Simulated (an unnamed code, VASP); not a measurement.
## Cross-check of SnO2 between VASP and the unnamed code

Aim: how closely do two programs agree when they are given the same cell, functional and k mesh? The structure shown is the start of the unnamed-code relaxation below; VASP solves that cell, so the two are compared at the walk's first step.

Program: the unnamed code. Level of theory: plane waves, with VASP 6.6.1 beside it; PBE. Results are calculated unless marked as measured.

## 1. Starting point

The cell holds 3 atoms: 1 Sn and 2 O. Its edges and angles: a = 3.008 Å, b = 3.078 Å, c = 28.700 Å, α = 90.0°, β = 90.0°, γ = 119.3°. Vacuum lies along c.

Structure file:

```cif
data_structure
_symmetry_space_group_name_H-M 'P 1'
_symmetry_Int_Tables_number 1
_cell_length_a 3.0084
_cell_length_b 3.0784
_cell_length_c 28.7000
_cell_angle_alpha 90.000
_cell_angle_beta 90.000
_cell_angle_gamma 119.250
_cell_volume 231.90
loop_
_atom_site_label
_atom_site_type_symbol
_atom_site_fract_x
_atom_site_fract_y
_atom_site_fract_z
_atom_site_occupancy
Sn1 Sn 0.33441 0.66881 0.34843 1
O2 O 0.66613 0.33226 0.39141 1
O3 O 0.66613 0.33226 0.30546 1
```

## 2. The unnamed code: relaxation, PBE

The unnamed code runs on its PAW soft_1 files.

The two programs are compared at the cell with which this relaxation starts, whose forces are those of its first step.

input.yaml reads:

```yaml
crystal:
  lattice:
    - [3.0083832406, 0.0, 0.0]
    - [-1.5041916203, 2.6859137224, 0.0]
    - [0.0, 0.0, 28.7]
  atoms:
    - { symbol: Sn, position: [0.3344062037, 0.6688124073, 0.3484320557] }
    - { symbol: O, position: [0.6661302315, 0.332260463, 0.3914078372] }
    - { symbol: O, position: [0.6661302315, 0.332260463, 0.3054562743] }
  periodic: [true, true, false]
kpoints:
  mp_grid: { grid: [12, 12, 1] }
hamiltonian:
  xc: pbe
  pseudopotentials: { kind: paw, paw: { folder: soft_1 } }
scf:
  occupations: { method: gaussian, width: 0.02 }
output:
  forces: true
  stress: true
  eigenvalues: true
relax:
  adjacent_minimum: "off"
  f_tol: 0.001
  max_steps: 60
```

The run is started by

```console
$ dft run input.yaml --threads 4 --pin off --max-ram 16384MiB --backend cpu --events-out ev --progress --plain --runs-dir out
```

Numbers of over 12 decimals in the logs are rounded to 6 here.

The program printed:

```text
Warning: output.stress: scf.convergence.dr2_threshold = 1e-9 eV (the default of a walk held to its f_tol) is looser than the 3e-10 eV advised for a printed stress (1e-10 eV for each atom of the cell: 3). What an SCF threshold leaves in a stress goes as its square root, and in the free energy as the threshold itself, and one threshold admits the most on a small cell: [figures from the program's tests cut] Every solve  [...]
Engine: dft, aarch64-unknown-linux-gnu
Pseudopotentials: kind: paw
Pseudopotential: Sn, paw, valence charge 14, recommended cutoff 420 eV (normal), soft_1/Sn.paw
Pseudopotential: O, paw, valence charge 6, recommended cutoff 420 eV (normal), soft_1/O.paw
Functional definition: PBE
  parameter kappa = 0.804
  parameter beta = 0.066725
  exchange = pbe_x(kappa = kappa, mu = beta*pi^2/3)
  correlation = pbe_c(beta = beta)
Crystal: 3 atoms, lattice volume = 231.903 Å³
Basis set: ecut = 420 eV, 4467 PW (Γ), exchange–correlation on 48×48×384 points (8 copies of the dense FFT grid, shifted against one another)
Bands: 17, of which v1, the nominal top of the filled ones, is band 13 counted from 1 (12 counted from 0)
Symmetry: 4 space group operations
Space group: Amm2 (ITA 38), of the structure as read, at distance tolerance 6.1e-5 Å
k-points: 43 of 144 (time reversal used)
Non-local potential: Sn, projectors of the file, l = 0: 2, l = 1: 2, l = 2: 2, l = 3: 1
Non-local potential: O, projectors of the file, l = 0: 2, l = 1: 2, l = 2: 1
PAW form: soft (Blöchl's): semilocal exchange-correlation on the pseudo side does not see the compensation charge
PAW one-centre angular grid: Sn, 590 points (default); XC on 64 Gauss nodes
PAW one-centre angular grid: O, 110 points (default); XC on 64 Gauss nodes
Initial density: superposition of atomic densities (neutral atoms: chi_scale 0, normalization atom)
Initial wavefunctions: pseudopotential atomic-orbital guess
Functional: x = pbe(κ = 0.804, μ = 0.219515), c = pbe(β = 0.066725)
SCF iter   1: F=—  HF=-7160.027540 eV  |F-HF|=—  |Δ(HF+E_count)|=         —  Δρ=6.30e-2  dr2=1.10e1  ethr=3.10e-3  ⟨swp⟩=12.4  Hψ=6445  notcnv=0
preconditioner: auto → none  [insulator: Δε(μ)=2.606 eV  Ē_g=18.877 eV  σ=0.020 eV  W_gap=1.00  n_scr=16 (ndim 8)  ℏωp=12.4 eV  f_vac=0.799  D(μ)=0.00/eV (n_scr^D=0)  ε∞_Penn≈1.4]
SCF iter   2: F=—  HF=-7158.473293 eV  |F-HF|=—  |Δ(HF+E_count)|=    1.55e0  Δρ=5.26e-2  dr2=5.26e0  ethr=3.10e-3  ⟨swp⟩=6.8  Hψ=3220  notcnv=0
preconditioner: auto → LDOS  [insulator: Δε(μ)=0.453 eV  Ē_g=19.180 eV  σ=0.020 eV  W_gap=0.66  n_scr=16 (ndim 8)  ℏωp=12.4 eV  f_vac=0.806  D(μ)=1.42/eV (n_scr^D=8)  ε∞_Penn≈1.4  β→1.0]
SCF iter   3: F=—  HF=-7157.120020 eV  |F-HF|=—  |Δ(HF+E_count)|=    1.35e0  Δρ=5.75e-3  dr2=4.92e-2  ethr=3.10e-3  ⟨swp⟩=5.5  Hψ=2754  notcnv=0
SCF iter   4: F=—  HF=-7157.114974 eV  |F-HF|=—  |Δ(HF+E_count)|=   5.05e-3  Δρ=7.81e-4  dr2=1.89e-3  ethr=1.89e-4  ⟨swp⟩=4.2  Hψ=2147  notcnv=0
SCF iter   5: F=—  HF=-7157.114379 eV  |F-HF|=—  |Δ(HF+E_count)|=   5.95e-4  Δρ=2.03e-4  dr2=3.49e-5  ethr=7.28e-6  ⟨swp⟩=4.0  Hψ=2058  notcnv=0
SCF iter   6: F=—  HF=-7157.114478 eV  |F-HF|=—  |Δ(HF+E_count)|=   9.87e-5  Δρ=3.92e-5  dr2=2.05e-6  ethr=1.34e-7  ⟨swp⟩=3.7  Hψ=1996  notcnv=0
iter 7 did not close the SCF: its close was put off until two iterations running show no level that it waits for move by more than its bar (scf_convergence_deferred on its scf_iter line)
SCF iter   7: F=-7157.114483 eV  HF=-7157.114483 eV  |F-HF|=1.61e-7  |Δ(HF+E_count)|=   5.38e-6  Δρ=7.47e-6  dr2=7.83e-8  ethr=3.85e-10  ⟨swp⟩=13.4  Hψ=6869  notcnv=0
iter 8 did not close the SCF: its close was put off until two iterations running show no level that it waits for move by more than its bar (scf_convergence_deferred on its scf_iter line)
SCF iter   8: F=-7157.114484 eV  HF=-7157.114483 eV  |F-HF|=4.82e-8  |Δ(HF+E_count)|=   1.50e-7  Δρ=1.68e-6  dr2=2.80e-9  ethr=3.01e-10  ⟨swp⟩=6.0  Hψ=4117  notcnv=0
SCF iter   9: F=-7157.114484 eV  HF=-7157.114484 eV  |F-HF|=8.46e-11  |Δ(HF+E_count)|=   4.91e-8  Δρ=2.26e-7  dr2=1.73e-10  ethr=1.08e-11  ⟨swp⟩=4.9  Hψ=3544  notcnv=0
SCF 1 converged in 9 iterations: F = -7157.114484 eV  dr2 = 1.73e-10
  greatest PAW one-centre occupation: 0.995 electrons in one spin orbital (limit 2), on the Sn atom at site 0 (counted from 0), in its partial waves of l = 2
relax step   1: F+E_penalty+E_count = -7157.11448353 eV  Δ(F+E_penalty+E_count) = +0.000e0 eV  max|allowed force component| = 5.709e-2 eV/Å  Δτ_max = 0.0000 Å  (9 SCF iters, dr2 threshold 1.00e-7 eV, accepted)
[...]
relax step   2: F+E_penalty+E_count = -7157.11463904 eV  Δ(F+E_penalty+E_count) = -1.555e-4 eV  max|allowed force component| = 3.292e-2 eV/Å  Δτ_max = 0.0029 Å  (5 SCF iters, dr2 threshold 2.04e-7 eV, accepted)
[...]
relax step   3: F+E_penalty+E_count = -7157.11468807 eV  Δ(F+E_penalty+E_count) = -4.903e-5 eV  max|allowed force component| = 2.107e-2 eV/Å  Δτ_max = 0.0008 Å  (4 SCF iters, dr2 threshold 6.77e-8 eV, accepted)
[...]
relax step   4: F+E_penalty+E_count = -7157.11471211 eV  Δ(F+E_penalty+E_count) = -2.404e-5 eV  max|allowed force component| = 2.220e-4 eV/Å  Δτ_max = 0.0013 Å  (4 SCF iters, dr2 threshold 1.48e-7 eV, accepted)
[...]
relax step   5: F+E_penalty+E_count = -7157.11471213 eV  Δ(F+E_penalty+E_count) = -1.061e-8 eV  max|allowed force component| = 3.139e-4 eV/Å  Δτ_max = 0.0000 Å  (4 SCF iters, accepted)
SCF converged after 4 iterations
Free energy (F): -7157.114712 eV
Harris-Foulkes:  -7157.114712 eV  (|F-HF|=9.82e-11)
Internal energy: -7157.114712 eV  (E = F + TS)
E sigma→0 (E₀):  -7157.114712 eV
Fermi energy:    -8.141306 eV
--- Per-component energies (eV) ---
  E_band       = -527.804543
  E_kinetic    = 505.067791
  E_local      = -47412.831467  (includes V_loc(G=0)·N_el)
  E_nonlocal   = 249.691161
  E_hartree    = 23402.669983
  E_xc         = -267.992189
  E_vxc        = -261.874932  (∫ρ·V_xc dr)
  E_paw        = -4697.044474  (= ΣΔE_a)
  E_vpaw       = -413.198296  (= ΣTr[D̂ρ^β])
  E_aug_tail   = 0.001713  (compensation charges beyond the density's cutoff)
  E_ewald      = 21063.322770
  E_smearing   = -0.000000  (= −TS)
  E_closure    = -0.000000  (closes the sum)
  Σ components = -7157.114712   (vs F -7157.114712, Δ=0.00e0)
--- Forces (eV/Å), atoms counted from 1 ---
  atom   1  Sn    -0.00000000     0.00031240    -0.00000000
  atom   2  O      0.00000000    -0.00015844     0.00007308
  atom   3  O      0.00000000    -0.00015844    -0.00007308
  max |Σ_I F_I| component: 4.48e-6 eV/Å
--- 2D stress c σ (N/m, compression-positive) ---
        5.020146       0.000000       0.000000
        0.000000       1.608245       0.000000
        0.000000       0.000000       0.000000
  P = ½ c Tr σ = 3.3142 N/m
--- Band table (eV; the first three rows and the last of 43) ---
  k-point 0: bands = [... 9 lower, -9.7203, -9.3609, -9.2940, -9.2233, -7.7219, -2.5565, -0.3329, -0.0931]
  k-point 1: bands = [... 9 lower, -9.8092, -9.6327, -9.2520, -9.2331, -7.2987, -2.2158, -0.2121, 0.0521]
  k-point 2: bands = [... 9 lower, -10.2838, -10.0466, -9.2600, -9.1381, -6.5147, -1.3740 (-1.3740°), -0.0673, 0.4165]
  k-point 42: bands = [... 9 lower, -11.8316, -11.6078, -10.0745, -8.6299, -4.2919, -3.1172, 1.0853, 1.7618]
  ° read free of the cell's end (the report's vacuum.weakly_bound_levels)
--- Relaxed structure (5 steps of the walk, 5 accepted, 0 SCFs on fresh bases) ---
  F+E_penalty+E_count = -7157.11471213 eV   max|allowed force component| = 3.139e-4 eV/Å
  cell:  # Å, volume = 231.9034 Å³
    - [3.0083832406, 0.0, 0.0]
    - [-1.5041916203, 2.6859137224, 0.0]
    - [0.0, 0.0, 28.7]
  atoms:
    - { symbol: Sn, position: [0.335051, 0.670101, 0.348432] }
    - { symbol: O, position: [0.665808, 0.331616, 0.391471] }
    - { symbol: O, position: [0.665808, 0.331616, 0.305393] }
```

The job ended after 24 s (4 threads of Arm Neoverse V1, shared host; peak memory 0.57 GiB).

## 3. VASP: single point, PBE, start cell, pair 1

The same cell, functional, mesh and smearing now go to VASP, with its own data sets.

Lines of VASP's logs that name or quote its potential files are left out.

INCAR reads:

```
SYSTEM = SnO2
PREC = Accurate
ENCUT = 520
EDIFF = 1E-06
NELM = 120
ISMEAR = 0
SIGMA = 0.02
LREAL = .FALSE.
ALGO = Normal
GGA = PE
NBANDS = 19
LORBIT = 11
LWAVE = .FALSE.
LCHARG = .FALSE.
ISIF = 2
LDIPOL = .TRUE.
IDIPOL = 3
DIPOL = 0.5 0.5 0.348
LVHAR = .TRUE.
LASPH = .TRUE.
GGA_COMPAT = .FALSE.
EFERMI = MIDGAP
NELMDL = -8
KPAR = 2
```

POSCAR reads:

```
SnO2
1.0
    3.0083832406      0.0000000000      0.0000000000
   -1.5041916203      2.6859137224      0.0000000000
    0.0000000000      0.0000000000     28.7000000000
Sn O
1 2
Direct
    0.3344061250      0.6688122500      0.3484320557
    0.6661302432      0.3322604865      0.3914078396
    0.6661302432      0.3322604865      0.3054562717
```

KPOINTS reads:

```
Automatic mesh
0
Gamma
12 12 1
0 0 0
```

The projector-augmented-wave data sets are Sn_d and O (PBE family, release 64).

The run is started by

```console
$ mpirun -np 2 vasp_std
```

The program printed:

```text
[banner, memory and clock lines left out]
running    2 mpi-ranks, on    1 nodes
 distrk:  each k-point on    1 cores,    2 groups
 distr:  one band on    1 cores,    1 groups

 POSCAR found type information on POSCAR SnO
 POSCAR found :  2 types and       3 ions
 LDA part: xc-table for (Slater+PW92), standard interpolation
 POSCAR, INCAR and KPOINTS ok, starting setup
 FFT: planning ... GRIDC
 FFT: planning ... GRID_SOFT
 FFT: planning ... GRID
 WAVECAR not read
 entering main loop
       N       E                     dE             d eps       ncg     rms          rms(c)
DAV:   1     0.244453046655E+03    0.24445E+03   -0.11802E+04  1850   0.114E+03
DAV:   2     0.158376264811E+02   -0.22862E+03   -0.21936E+03  2234   0.280E+02
DAV:   3    -0.185897462457E+02   -0.34427E+02   -0.34033E+02  1966   0.131E+02
DAV:   4    -0.196236045220E+02   -0.10339E+01   -0.10332E+01  2306   0.276E+01
DAV:   5    -0.196396603026E+02   -0.16056E-01   -0.16055E-01  2170   0.352E+00
DAV:   6    -0.196403316807E+02   -0.67138E-03   -0.67137E-03  2328   0.674E-01
DAV:   7    -0.196403638813E+02   -0.32201E-04   -0.32201E-04  2366   0.117E-01
DAV:   8    -0.196403640532E+02   -0.17187E-06   -0.17184E-06  2088   0.919E-03    0.103E+01
DAV:   9    -0.167211688934E+02    0.29192E+01   -0.14646E+01  2545   0.660E+01    0.437E+00
DAV:  10    -0.167157877607E+02    0.53811E-02   -0.10276E+00  1789   0.788E+00    0.220E+00
DAV:  11    -0.166869432652E+02    0.28844E-01   -0.13303E-01  2288   0.303E+00    0.724E-01
DAV:  12    -0.166819629007E+02    0.49804E-02   -0.17773E-02  2632   0.191E+00    0.138E-01
DAV:  13    -0.166827227280E+02   -0.75983E-03   -0.25642E-03  2123   0.488E-01    0.496E-02
DAV:  14    -0.166828188812E+02   -0.96153E-04   -0.41962E-04  2760   0.263E-01    0.190E-02
DAV:  15    -0.166829283701E+02   -0.10949E-03   -0.50877E-05  2249   0.576E-02    0.965E-03
DAV:  16    -0.166829902599E+02   -0.61890E-04   -0.84214E-06  2274   0.217E-02    0.409E-03
DAV:  17    -0.166831086209E+02   -0.11836E-03   -0.26184E-05  2228   0.363E-02    0.543E-03
DAV:  18    -0.166831257507E+02   -0.17130E-04   -0.13690E-06  1968   0.138E-02    0.249E-03
DAV:  19    -0.166831471367E+02   -0.21386E-04   -0.23418E-06  1814   0.136E-02    0.913E-04
DAV:  20    -0.166831504140E+02   -0.32772E-05   -0.23415E-07  1859   0.482E-03    0.431E-04
DAV:  21    -0.166831522627E+02   -0.18488E-05   -0.73326E-08  1682   0.168E-03    0.149E-04
DAV:  22    -0.166831527142E+02   -0.45148E-06   -0.19079E-08  1711   0.953E-04
   1 F= -.16683153E+02 E0= -.16683153E+02  d E =-.237619-175
```

From OUTCAR (step 3):

```text
ion  position               nearest neighbor table
   1  0.334  0.669  0.348-   2 2.14   2 2.14   3 2.14   3 2.14   2 2.17   3 2.17
   2  0.666  0.332  0.391-   1 2.14   1 2.14   1 2.17
   3  0.666  0.332  0.305-   1 2.14   1 2.14   1 2.17

  LATTYP: Found a base centered orthorhombic cell.
 ALAT       =     3.0083832406
 B/A-ratio  =     1.7856193893
 C/A-ratio  =     9.5400079394

 Subroutine GETGRP returns: Found  4 space group operations
 (whereof  2 operations were pure point group operations)

The static configuration has the point symmetry C_1h.
 The point group associated with its full space group is C_2v.

 Found     43 irreducible k-points:

   k-points           NKPTS =     43   k-points in BZ     NKDIM =     43   number of bands    NBANDS=     19

   dimension x,y,z NGX =    24 NGY =   24 NGZ =  216
   dimension x,y,z NGXF=    48 NGYF=   48 NGZF=  432

   ENCUT  =  520.0 eV  38.22 Ry    6.18 a.u.   5.59  5.72 53.36*2*pi/ulx,y,z

   NELECT =      26.0000    total number of electrons

 k-points in reciprocal lattice and weights: Automatic mesh
   0.00000000  0.00000000  0.00000000       0.007
   0.08333333  0.00000000  0.00000000       0.028
   0.16666667 -0.00000000  0.00000000       0.028
   0.25000000  0.00000000  0.00000000       0.028
   0.33333333 -0.00000000  0.00000000       0.028
   0.41666667 -0.00000000  0.00000000       0.028
   0.50000000  0.00000000  0.00000000       0.014
   0.00000000  0.08333333  0.00000000       0.014
   0.08333333  0.08333333  0.00000000       0.028
[...]
0.16666667  0.41666667  0.00000000       0.014
   0.00000000  0.50000000  0.00000000       0.007

 dipolmoment           0.000000      0.000000     -0.000002 electrons x Angstroem

 average (electrostatic) potential at core
       1-112.3299       2 -80.2863       3 -80.2863

 E-fermi :  -5.8886

 k-point     1 :       0.0000    0.0000    0.0000
  band No.  band energies     occupation
    ...
      9      -7.6393      2.00000
     10      -7.4794      2.00000
     11      -7.1086      2.00000
     12      -7.0199      2.00000
     13      -6.9726      2.00000
     14      -5.4906      0.00000
     15      -0.2999      0.00000
     16       1.9398      0.00000
     17       2.1834      0.00000
     18       2.2939      0.00000
    ...

 k-point     2 :       0.0833    0.0000    0.0000
  band No.  band energies     occupation
    ...
      9      -7.9552      2.00000
     10      -7.6871      2.00000
     11      -7.2975      2.00000
     12      -7.0758      2.00000
     13      -6.9749      2.00000
     14      -5.0603      0.00000
     15       0.0480      0.00000
     16       2.0715      0.00000
     17       2.3348      0.00000
     18       2.4425      0.00000
    ...

 k-point     3 :       0.1667   -0.0000    0.0000
  band No.  band energies     occupation
    ...
      9      -8.6870      2.00000
     10      -7.9680      2.00000
     11      -7.9465      2.00000
     12      -7.1192      2.00000
     13      -6.8587      2.00000
     14      -4.2810      0.00000
     15       0.8986      0.00000
     16       2.3176      0.00000
     17       2.6913      0.00000
     18       2.7858      0.00000
    ...

  Total        2.7767875      0.9949351      0.2443903      0.0000000      0.0000000      0.0000000
  in kB       19.1843070      6.8738210      1.6884470      0.0000000      0.0000000      0.0000000
  external PRESSURE =       9.2488583 kB  Pullay stress =       0.0000000 kB

  energy-cutoff  :      520.00
  volume of cell :      231.90
      direct lattice vectors                 reciprocal lattice vectors
     3.008383241  0.000000000  0.000000000     0.332404458  0.186156389  0.000000000
    -1.504191620  2.685913722  0.000000000     0.000000000  0.372312778  0.000000000
     0.000000000  0.000000000 28.700000000     0.000000000  0.000000000  0.034843206

 POSITION                                       TOTAL-FORCE (eV/Angst)
 -----------------------------------------------------------------------------------
      0.00000      1.79637     10.00000         0.000000      0.068163      0.000000
      1.50419      0.89242     11.23340         0.000000     -0.034082      0.122834
      1.50419      0.89242      8.76659         0.000000     -0.034082     -0.122834
 -----------------------------------------------------------------------------------
    total drift:                                0.000000     -0.000088     -0.000005

  FREE ENERGIE OF THE ION-ELECTRON SYSTEM (eV)
  ---------------------------------------------------
  free  energy   TOTEN  =       -16.6831527142 eV

  energy  without entropy=      -16.6831527142  energy(sigma->0) =      -16.68315271

 vacuum level on the upper side and lower side of the slab         2.272         2.272

 total charge
# of ion       s       p       d       tot
------------------------------------------
    1        0.957   1.068  10.273  12.298
    2        1.593   3.355   0.000   4.948
    3        1.593   3.355   0.000   4.948
--------------------------------------------------
tot          4.144   7.778  10.273  22.194

[... 3 further parts left out ...]
```

The run ends at a pressure of 0.92 GPa, with forces up to 0.13 eV/Å.

## 4. Differences

Known differences besides the potentials themselves: the unnamed code cuts the interaction across the vacuum, VASP repeats the sheet with a dipole correction (LDIPOL); the cutoff is 420 eV in the unnamed code and 520 eV in VASP. Total energies have different zeros and are not compared.

Forces (eV/Å; atoms numbered as in POSCAR):

```
atom        unnamed x, y, z           VASP x, y, z
 Sn1    0.000, 0.057, 0.000    0.000, 0.068, 0.000
  O2   0.000, -0.029, 0.044   0.000, -0.034, 0.123
  O3  0.000, -0.029, -0.044  0.000, -0.034, -0.123
```

The forces differ by 38 meV/Å r.m.s., which is 58.5 % of the r.m.s. force of 0.064 eV/Å (both taken over all components). Where the cell holds vacuum, a pressure given here is an average over it and none of the material.

## 5. The unnamed code: relaxation, PBE

The two programs are compared at the cell with which this relaxation starts, whose forces are those of its first step.

The structure compared here is the start of the unnamed-code relaxation; VASP solves that cell, so the two are compared at the walk's first step.

input.yaml, the sections that differ from step 2:

```yaml
crystal:
  lattice:
    - [3.1014260212, 0.0, 0.0]
    - [-1.5507130106, 2.6053363107, 0.0]
    - [0.0, 0.0, 28.7]
  atoms:
    - { symbol: Sn, position: [0.3321892266, 0.6643784532, 0.3484320557] }
    - { symbol: O, position: [0.66723872, 0.33447744, 0.3914079072] }
    - { symbol: O, position: [0.66723872, 0.33447744, 0.3054562042] }
  periodic: [true, true, false]
# kpoints, hamiltonian, scf, output, relax: as in step 2
```

The run is started by

```console
$ dft run input.yaml --threads 4 --pin off --max-ram 16384MiB --backend cpu --events-out ev --progress --plain --runs-dir out
```

The program printed:

```text
[...]
Crystal: 3 atoms, lattice volume = 231.903 Å³
Basis set: ecut = 420 eV, 4479 PW (Γ), exchange–correlation on 48×48×384 points (8 copies of the dense FFT grid, shifted against one another)
Bands: 17, of which v1, the nominal top of the filled ones, is band 13 counted from 1 (12 counted from 0)
Symmetry: 4 space group operations
[...]
--- Relaxed structure (5 steps of the walk, 5 accepted, 0 SCFs on fresh bases) ---
  F+E_penalty+E_count = -7157.11538042 eV   max|allowed force component| = 4.002e-4 eV/Å
  cell:  # Å, volume = 231.9034 Å³
    - [3.1014260212, 0.0, 0.0]
    - [-1.5507130106, 2.6053363107, 0.0]
    - [0.0, 0.0, 28.7]
  atoms:
    - { symbol: Sn, position: [0.331457, 0.662913, 0.3484320557] }
    - { symbol: O, position: [0.667605, 0.335210, 0.391470] }
    - { symbol: O, position: [0.667605, 0.335210, 0.305394] }
[key lines of the parts left out:]
SCF converged after 4 iterations
Free energy (F): -7157.115380 eV
Fermi energy:    -8.140901 eV
P = ½ c Tr σ = 3.3109 N/m
```

Elapsed: 23 s, on 4 threads of Arm Neoverse V1, shared host; peak memory 0.58 GiB.

(Continued in part 2 of 2.)

[Lines on the potential files, build, host, timing and source positions are cut from VASP's logs without a mark.]

[Logs are printed without paths, hosts, clocks, repeated set-up lines and the standing remarks that a program may print on its own settings, such as how far it seeks lower states.]

[Hosts, paths, dates, database ids (printed as entryN), source tags and the programs' standing remarks are cut or masked in the printed files.]

[VASP runs that did not converge can be left out without a line of their own.]
